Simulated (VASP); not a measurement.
A convergence study with VASP on ZnTe (space group no. 216 when undisturbed): a few settings are varied, all else stays as given below, so the limit is that of these other settings. One atom is moved off its site, so that forces are finite.

```xyz
2
Lattice="0.0000 3.0408 3.0408 3.0408 0.0000 3.0408 3.0408 3.0408 0.0000" Properties=species:S:1:pos:R:3 pbc="T T T"
Zn     0.0289     0.0289     0.0289
Te     1.5204     1.5204     1.5204
```

The numbers are results of PBE GGA, VASP's PBE PAW potentials (set 64) (plane waves; VASP), not measurements. The last row used: 300 eV cut-off, 18×18×18 Γ-centred mesh shifted by (0.5, 0.5, 0.5), Fermi-Dirac smearing of 0.050 eV, potentials Zn Te.

Unless said otherwise, spin-orbit coupling is left out, though it shifts the bands of the heavy elements here. Gaps are read on the run's mesh. None of these shifted meshes holds Γ, where ZnTe has its direct gap, so the gap falls slowly as the mesh gets denser and is still too wide in the last row.

```json
[
 {"setting": "2×2×2 mesh", "E (eV/atom)": "-2.5409", "pressure (GPa)": "2.85", "gap on the mesh (eV)": "2.558", "irreducible k-points": "5"},
 {"setting": "3×3×3 mesh", "E (eV/atom)": "-2.5771", "pressure (GPa)": "2.46", "gap on the mesh (eV)": "1.991", "irreducible k-points": "16"},
 {"setting": "4×4×4 mesh", "E (eV/atom)": "-2.5802", "pressure (GPa)": "2.42", "gap on the mesh (eV)": "1.988", "irreducible k-points": "30"},
 {"setting": "5×5×5 mesh", "E (eV/atom)": "-2.5806", "pressure (GPa)": "2.44", "gap on the mesh (eV)": "1.833", "irreducible k-points": "58"},
 {"setting": "6×6×6 mesh", "E (eV/atom)": "-2.5807", "pressure (GPa)": "2.44", "gap on the mesh (eV)": "1.848", "irreducible k-points": "91"},
 {"setting": "7×7×7 mesh", "E (eV/atom)": "-2.5807", "pressure (GPa)": "2.44", "gap on the mesh (eV)": "1.757", "irreducible k-points": "144"},
 {"setting": "8×8×8 mesh", "E (eV/atom)": "-2.5807", "pressure (GPa)": "2.44", "gap on the mesh (eV)": "1.671", "irreducible k-points": "204"},
 {"setting": "9×9×9 mesh", "E (eV/atom)": "-2.5807", "pressure (GPa)": "2.44", "gap on the mesh (eV)": "1.603", "irreducible k-points": "290"},
 {"setting": "10×10×10 mesh", "E (eV/atom)": "-2.5807", "pressure (GPa)": "2.42", "gap on the mesh (eV)": "1.550", "irreducible k-points": "385"},
 {"setting": "11×11×11 mesh", "E (eV/atom)": "-2.5807", "pressure (GPa)": "2.42", "gap on the mesh (eV)": "1.508", "irreducible k-points": "512"},
 {"setting": "12×12×12 mesh", "E (eV/atom)": "-2.5807", "pressure (GPa)": "2.42", "gap on the mesh (eV)": "1.474", "irreducible k-points": "650"},
 {"setting": "13×13×13 mesh", "E (eV/atom)": "-2.5807", "pressure (GPa)": "2.44", "gap on the mesh (eV)": "1.446", "irreducible k-points": "826"},
 {"setting": "15×15×15 mesh", "E (eV/atom)": "-2.5807", "pressure (GPa)": "2.42", "gap on the mesh (eV)": "1.404", "irreducible k-points": "1248"},
 {"setting": "17×17×17 mesh", "E (eV/atom)": "-2.5807", "pressure (GPa)": "2.42", "gap on the mesh (eV)": "1.374", "irreducible k-points": "1794"},
 {"setting": "18×18×18 mesh", "E (eV/atom)": "-2.5807", "pressure (GPa)": "2.42", "gap on the mesh (eV)": "1.362", "irreducible k-points": "2109"}
]
```

Left out are rungs that failed or repeat a setting and relaxations that didn't move; long series are thinned to 24 rows.

The structure is a typed ZnTe crystal (space group no. 216). The cell was not relaxed at this level, it is distorted from the ideal structure.
